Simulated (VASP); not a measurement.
# Fe in VASP: further runs

Runs on Fe. Level: PBE. Tasks: single point.

Everything below comes from runs of VASP 6.6.1. Logs are shortened: lines on timing, memory, paths and dates and some standing lists are left out, and cuts for length are marked.

**1. The slab as given**

The cell holds a slab with vacuum, 1 atom: a = 2.141 Å, b = 2.141 Å, c = 14.000 Å, α = 90.00°, β = 90.00°, γ = 120.00°.

The cell was built by a generator and needn't be a form met in nature.

**2. Single point, PBE**

File INCAR:

```
ALGO     = Normal         # electronic algorithm
EDIFF    = 1E-6           # SCF threshold, eV
ENCUT    = 520            # plane-wave cutoff, eV
GGA      = PE             # functional
ISIF     = 2              # what is computed and relaxed
ISMEAR   = -1             # smearing method
LASPH    = T              # aspherical terms in the spheres
LCHARG   = F              # write CHGCAR
LREAL    = F              # projectors in reciprocal space
LWAVE    = F              # write WAVECAR
NBANDS   = 10             # bands
NELM     = 100            # most SCF steps
PREC     = Accurate       # precision mode
SIGMA    = 0.05           # smearing width, eV
```

File KPOINTS:

```
k-points
0
Gamma
  28 28 1
```

File POSCAR:

```
Fe
1.0
    2.1412587000      0.0000000000      0.0000000000
   -1.0706293500      1.8543845900      0.0000000000
    0.0000000000      0.0000000000     14.0000000000
Fe
1
Direct
    0.0000000000      0.0000000000      0.5000000000
```

Potentials or basis: VASP PAW PBE potentials, release 64 (Fe).

On the command line:

```
> cat potpaw_PBE.64/Fe/POTCAR > POTCAR
> mpirun -np 1 vasp_std > vasp.out
```

OUTCAR:

```text
EDIFF = 1E-6
   ENCUT = 520
   GGA = PE
   ISIF = 2
   ISMEAR = -1
   LASPH = T
   LREAL = F
   NELM = 100
   PREC = Accurate

 ion  position               nearest neighbor table
   1  0.000  0.000  0.500-

  LATTYP: Found a hexagonal cell.
 ALAT       =     2.1412587000
 C/A-ratio  =     6.5382104460

  Lattice vectors:

 A1 = (   2.1412587000,   0.0000000000,   0.0000000000)
 A2 = (  -1.0706293500,   1.8543845900,   0.0000000000)
 A3 = (   0.0000000000,   0.0000000000,  14.0000000000)

Analysis of symmetry for initial positions (statically):
=====================================================================
 Subroutine PRICEL returns:
 Original cell was already a primitive cell.

 Routine SETGRP: Setting up the symmetry group for a
 hexagonal supercell.

 Subroutine GETGRP returns: Found 24 space group operations
 (whereof 24 operations were pure point group operations)
 out of a pool of 24 trial point group operations.

The static configuration has the point symmetry D_6h.

Analysis of symmetry for dynamics (positions and initial velocities):
=====================================================================
 Subroutine PRICEL returns:
 Original cell was already a primitive cell.

 Routine SETGRP: Setting up the symmetry group for a
 hexagonal supercell.

 Subroutine GETGRP returns: Found 24 space group operations
 (whereof 24 operations were pure point group operations)
 out of a pool of 24 trial point group operations.

The dynamic configuration has the point symmetry D_6h.

 Subroutine INISYM returns: Found 24 space group operations
 (whereof 24 operations are pure point group operations),
 and found     1 'primitive' translations

----------------------------------------------------------------------------------------

                                     Primitive cell

  volume of cell :      55.5900

  direct lattice vectors                    reciprocal lattice vectors
     2.141258700  0.000000000  0.000000000     0.467015032  0.269631231  0.000000000
    -1.070629350  1.854384590  0.000000000     0.000000000  0.539262462  0.000000000
     0.000000000  0.000000000 14.000000000     0.000000000  0.000000000  0.071428571

  length of vectors
     2.141258700  2.141258838 14.000000000     0.539262497  0.539262462  0.071428571

  position of ions in fractional coordinates (direct lattice)
     0.000000000  0.000000000  0.500000000

  ion indices of the primitive-cell ions
   primitive index   ion index
                 1           1

----------------------------------------------------------------------------------------

 KPOINTS: k-points

Automatic generation of k-mesh.
 Grid dimensions read from file:
 generate k-points for:   28   28    1

 Generating k-lattice:

  Cartesian coordinates                     Fractional coordinates (reciprocal lattice)
     0.016679108  0.009629687  0.000000000     0.035714286  0.000000000  0.000000000
     0.000000000  0.019259374  0.000000000     0.000000000  0.035714286  0.000000000
     0.000000000  0.000000000  0.071428571     0.000000000  0.000000000  1.000000000

  Length of vectors
     0.019259375  0.019259374  0.071428571

  Shift w.r.t. Gamma in fractional coordinates (k-lattice)
     0.000000000  0.000000000  0.000000000

 Subroutine IBZKPT returns following result:
 ===========================================

 Found     80 irreducible k-points:

 Following reciprocal coordinates:
            Coordinates               Weight
  0.000000  0.000000  0.000000      1.000000
  0.035714  0.000000  0.000000      6.000000
  0.071429  0.000000  0.000000      6.000000
  0.107143  0.000000  0.000000      6.000000
  0.142857  0.000000  0.000000      6.000000
  0.178571  0.000000  0.000000      6.000000
[... 16 lines left out ...]
  0.285714  0.035714  0.000000     12.000000
  0.321429  0.035714  0.000000     12.000000
 [... further k-points ...]
   k-points           NKPTS =     80   k-points in BZ     NKDIM =     80   number of bands    NBANDS=     10
   number of dos      NEDOS =    301   number of ions     NIONS =      1
   total plane-waves  NPLWV =  27648
   dimension x,y,z NGX =    16 NGY =   16 NGZ =  108
   dimension x,y,z NGXF=    32 NGYF=   32 NGZF=  216
   ions per type =               1
   NGX,Y,Z   is equivalent  to a cutoff of  12.42, 12.42, 12.82 a.u.
   NGXF,Y,Z  is equivalent  to a cutoff of  24.84, 24.84, 25.65 a.u.
 SYSTEM =  unknown system
   PREC   = accura    normal or accurate (medium, high low for compatibility)
   ISTART =      0    job   : 0-new  1-cont  2-samecut
   ICHARG =      2    charge: 1-file 2-atom 10-const
   ISPIN  =      1    spin polarized calculation?
   LNONCOLLINEAR =      F non collinear calculations
   LSORBIT =      F    spin-orbit coupling
   LASPH  =      T    aspherical Exc in radial PAW
   ENCUT  =  520.0 eV  38.22 Ry    6.18 a.u.   3.98  3.98 26.03*2*pi/ulx,y,z
   NELM   =    100;   NELMIN=  2; NELMDL= -5     # of ELM steps
   EDIFF  = 0.1E-05   stopping-criterion for ELM
   LREAL  =      F    real-space projection
   EDIFFG = 0.1E-04   stopping-criterion for IOM
   NSW    =      0    number of steps for IOM
   IBRION =     -1    ionic relax: 0-MD 1-quasi-New 2-CG
   NFREE  =      0    steps in history (QN), initial steepest desc. (CG)
   ISIF   =      2    stress and relaxation
   ISYM   =      2    0-nonsym 1-usesym 2-fastsym
   POTIM  = 0.5000    time-step for ionic-motion
   TEBEG  =    0.0;   TEEND  =   0.0 temperature during run
   PSTRESS=    0.0 pullay stress
   NELECT =       8.0000    total number of electrons
   NUPDOWN=      -1.0000    fix difference up-down
   EMIN   =  10.00;   EMAX   =-10.00  energy-range for DOS
   EFERMI =   0.00;   METHOD = LEGACY
   ISMEAR =    -1;   SIGMA  =   0.05  broadening in eV -4-tet -1-fermi 0-gaus
   EFERMI_NEDOS =   21; number of points for ismear=-14 and -15
   IALGO  =     38    algorithm
   IMIX   =      4    mixing-type and parameters
     AMIX     =   0.40;   BMIX     =  1.00
     AMIX_MAG =   1.60;   BMIX_MAG =  1.00
  volume/ion in A,a.u.               =      55.59       375.14
  Fermi-wavevector in a.u.,A,eV,Ry     =   0.857905  1.621205 10.013900  0.736001
  Thomas-Fermi vector in A             =   1.975029
   LORBIT       =      0    0 simple, 1 ext, 2 COOP (PROOUT), +10 PAW based schemes
   GGA     = PE    functional components
   LHFCALC =     F    Hartree Fock is set to
   AEXX    =    0.0000 exact exchange contribution
   IVDW    =     0    specifies the selected vdW correction
   LEPSILON=     F    determine dielectric tensor
   LRPA    =     F    only Hartree local field effects (RPA)
 non-spin polarized calculation
  energy-cutoff  :      520.00
  volume of cell :       55.59
 maximum number of plane-waves:      1520
 NGX is ok and might be reduce to    16
   NGX =  7   NGY =  7   NGZ = 53

 number of electron       8.0000002 magnetization

 Free energy of the ion-electron system (eV)
  ---------------------------------------------------
  ext. energy  EPLUGINS =         0.00000000
  ---------------------------------------------------
  free energy    TOTEN  =        -5.92042436 eV

  energy without entropy =       -5.89072154  energy(sigma->0) =       -5.90557295

 E-fermi :  -3.3360     XC(G=0):  -3.7255

 val. band max:       -3.3419010868   @ k =   0.3929   0.1429   0.0000
 cond. band min:      -3.3179935907   @ k =   0.0000   0.0000   0.0000
 fundamental gap:      0.0239074961
 Fermi energy:        -3.3360482581

 k-point     1 :       0.0000    0.0000    0.0000
  band No.  band energies     occupation
      1      -9.9816      2.00000
      2      -5.9164      2.00000
      3      -5.0505      2.00000
      4      -5.0505      2.00000
      5      -3.3180      0.82139
      6      -2.2962      0.00000
      7      -2.2962      0.00000
      8       1.8278      0.00000
      9       2.6879      0.00000
     10       3.4249      0.00000

 k-point     2 :       0.0357    0.0000    0.0000
  band No.  band energies     occupation
      1      -9.9107      2.00000
      2      -5.8862      2.00000
      3      -5.0870      2.00000
      4      -5.0066      2.00000
      5      -3.4690      1.86910
      6      -2.3062      0.00000
      7      -2.1351      0.00000
      8       1.8813      0.00000
      9       2.7521      0.00000
     10       3.4777      0.00000

 k-point     3 :       0.0714    0.0000    0.0000
  band No.  band energies     occupation
      1      -9.7019      2.00000
      2      -5.7971      2.00000
      3      -5.1905      2.00000
      4      -4.8764      2.00000
      5      -3.7899      1.99977
      6      -2.3358      0.00000
      7      -1.7795      0.00000
      8       2.0416      0.00000
      9       2.9426      0.00000
     10       3.6364      0.00000

 k-point     4 :       0.1071    0.0000    0.0000
  band No.  band energies     occupation
      1      -9.3681      2.00000
      2      -5.6538      2.00000
      3      -5.3402      2.00000
      4      -4.6639      2.00000
      5      -4.1625      2.00000
      6      -2.3832      0.00000
      7      -1.3355      0.00000
      8       2.3089      0.00000
      9       3.2546      0.00000
     10       3.9010      0.00000
[... 222 lines left out ...]
 k-point    22 :       0.2500    0.0357    0.0000
  band No.  band energies     occupation
      1      -7.8631      2.00000
      2      -5.8184      2.00000
      3      -4.9884      2.00000
      4      -4.4044      2.00000
      5      -2.8331      0.00009
      6      -2.7604      0.00002
      7       1.5887      0.00000
      8       4.8716      0.00000
      9       6.0720      0.00000
     10       6.4489      0.00000

 k-point    23 :       0.2857    0.0357    0.0000
  band No.  band energies     occupation
      1      -7.9862      2.00000
      2      -6.1117      2.00000
      3      -4.3889      2.00000
      4      -3.9029      1.99998
      5      -2.8483      0.00012
      6      -2.3209      0.00000
      7       2.4469      0.00000
      8       5.7215      0.00000
      9       6.9755      0.00000
     10       7.2972      0.00000

 k-point    24 :       0.3214    0.0357    0.0000
  band No.  band energies     occupation
      1      -8.1711      2.00000
      2      -6.3655      2.00000
      3      -3.9977      2.00000
      4      -3.1098      0.02145
      5      -2.9290      0.00058
      6      -1.7663      0.00000
      7       3.3889      0.00000
      8       6.6680      0.00000
      9       7.9800      0.00000
     10       8.2432      0.00000

 [... further k-points ...]

------------------------ aborting loop because EDIFF is reached ----------------------------------------

  FORCE on cell =-STRESS in cart. coord.  units (eV):
  Direction    XX          YY          ZZ          XY          YZ          ZX
  --------------------------------------------------------------------------------------
  -------------------------------------------------------------------------------------
  Total        4.2593514      4.2593521      0.0000357      0.0000000      0.0000000      0.0000000
  in kB      122.7600534    122.7600746      0.0010293      0.0000000      0.0000000      0.0000000
  external PRESSURE =      81.8403858 kB  Pullay stress =       0.0000000 kB

 VOLUME and BASIS-vectors are now :
 -----------------------------------------------------------------------------
  energy-cutoff  :      520.00
  volume of cell :       55.59
      direct lattice vectors                 reciprocal lattice vectors
     2.141258700  0.000000000  0.000000000     0.467015032  0.269631231  0.000000000
    -1.070629350  1.854384590  0.000000000     0.000000000  0.539262462  0.000000000
     0.000000000  0.000000000 14.000000000     0.000000000  0.000000000  0.071428571

 POSITION                                       TOTAL-FORCE (eV/Angst)
 -----------------------------------------------------------------------------------
      0.00000      0.00000      7.00000        -0.000000      0.000000      0.000000
 -----------------------------------------------------------------------------------
    total drift:                               -0.000000     -0.000000      0.000000

  FREE ENERGIE OF THE ION-ELECTRON SYSTEM (eV)
  ---------------------------------------------------
  free  energy   TOTEN  =        -5.9204243593 eV

  energy  without entropy=       -5.8907215357  energy(sigma->0) =       -5.90557295
```

It took 17 s on 1 thread of Intel Xeon 6975P-C (Granite Rapids), shared host; peak memory 0.19 GiB.

What came out:

```yaml
Free_energy: -5.9204 eV
Band_gap_on_the_k_mesh: none (metal or under the smearing width)
```

Levels at points of the mesh, in eV from the Fermi level:
```tsv
k point	band 2	band 3	band 4	band 5	band 6	band 7
(0.00, 0.00, 0.00)	-2.58	-1.71	-1.71	0.02	1.04	1.04
(0.50, 0.00, 0.00)	-3.59	0.06	0.27	2.38	4.28	10.97
```

Caveat: the run has no spin polarisation. Spin polarisation is off, so any magnetic state and its effect on volume and gap are missing.

**3. Single point, PBE**

This run uses another cell than the first one, of 94.50 Å³/atom, 1.700 times its volume.

File INCAR:

```
ALGO = Normal
EDIFF = 1E-6
ENCUT = 520
GGA = PE
ISIF = 2
ISMEAR = -1
LASPH = T
LCHARG = T
LELF = T
LREAL = F
LVHAR = T
LWAVE = F
NBANDS = 10
NELM = 60
PREC = Accurate
SIGMA = 0.05
```

KPOINTS is that of step 2.

File POSCAR:

```
Fe
1.0
    2.7918597700      0.0000000000      0.0000000000
   -1.3959298800      2.4178217000      0.0000000000
    0.0000000000      0.0000000000     14.0000000000
Fe
1
Direct
    0.0000000000      0.0000000000      0.5000000000
```

Potentials or basis: VASP PAW PBE potentials, release 64 (Fe).

On the command line:

```
> cat potpaw_PBE.64/Fe/POTCAR > POTCAR
> mpirun -np 1 vasp_std > vasp.out
```

OUTCAR:

```text
EDIFF = 1E-6
   ENCUT = 520
   GGA = PE
   ISIF = 2
   ISMEAR = -1
   LASPH = T
   LREAL = F
   NELM = 60
   PREC = Accurate

 ion  position               nearest neighbor table
   1  0.000  0.000  0.500-

  LATTYP: Found a hexagonal cell.
 ALAT       =     2.7918597700
 C/A-ratio  =     5.0145785080

  Lattice vectors:

 A1 = (   2.7918597700,   0.0000000000,   0.0000000000)
 A2 = (  -1.3959298800,   2.4178217000,   0.0000000000)
[... 492 lines left out ...]
     10       5.1819      0.00000

 [... further k-points ...]

------------------------ aborting loop because EDIFF is reached ----------------------------------------

  FORCE on cell =-STRESS in cart. coord.  units (eV):
  Direction    XX          YY          ZZ          XY          YZ          ZX
  --------------------------------------------------------------------------------------
  -------------------------------------------------------------------------------------
  Total       -5.0145502     -5.0145511      0.0004206     -0.0000000      0.0000000      0.0000000
  in kB      -85.0152153    -85.0152304      0.0071307     -0.0000002      0.0000000      0.0000000
  external PRESSURE =     -56.6744383 kB  Pullay stress =       0.0000000 kB

 VOLUME and BASIS-vectors are now :
 -----------------------------------------------------------------------------
  energy-cutoff  :      520.00
  volume of cell :       94.50
      direct lattice vectors                 reciprocal lattice vectors
     2.791859770  0.000000000  0.000000000     0.358184179  0.206797713  0.000000000
    -1.395929880  2.417821700  0.000000000     0.000000000  0.413595428  0.000000000
     0.000000000  0.000000000 14.000000000     0.000000000  0.000000000  0.071428571

 POSITION                                       TOTAL-FORCE (eV/Angst)
 -----------------------------------------------------------------------------------
      0.00000      0.00000      7.00000         0.000000      0.000000      0.000000
 -----------------------------------------------------------------------------------
    total drift:                                0.000000      0.000000      0.000000

  FREE ENERGIE OF THE ION-ELECTRON SYSTEM (eV)
  ---------------------------------------------------
  free  energy   TOTEN  =        -4.8430157437 eV

  energy  without entropy=       -4.7680484053  energy(sigma->0) =       -4.80553207
```

stdout:

```text
POSCAR found type information on POSCAR Fe
 POSCAR found :  1 types and       1 ions
 scaLAPACK will be used
 LDA part: xc-table for (Slater+PW92), standard interpolation
 POSCAR, INCAR and KPOINTS ok, starting setup
 FFT: planning ... GRIDC
 FFT: planning ... GRID_SOFT
 FFT: planning ... GRID
 WAVECAR not read
 entering main loop
```

It took 39 s on 1 thread of Intel Xeon 6975P-C (Granite Rapids), shared host; peak memory 0.27 GiB.

Results:

```yaml
Free_energy: -4.8430 eV
Band_gap_on_the_k_mesh: none (metal or under the smearing width)
```

Caveat: the run has no spin polarisation. Spin polarisation is off, so any magnetic state and its effect on volume and gap are missing.

(Part 1 of 2 ends here.)
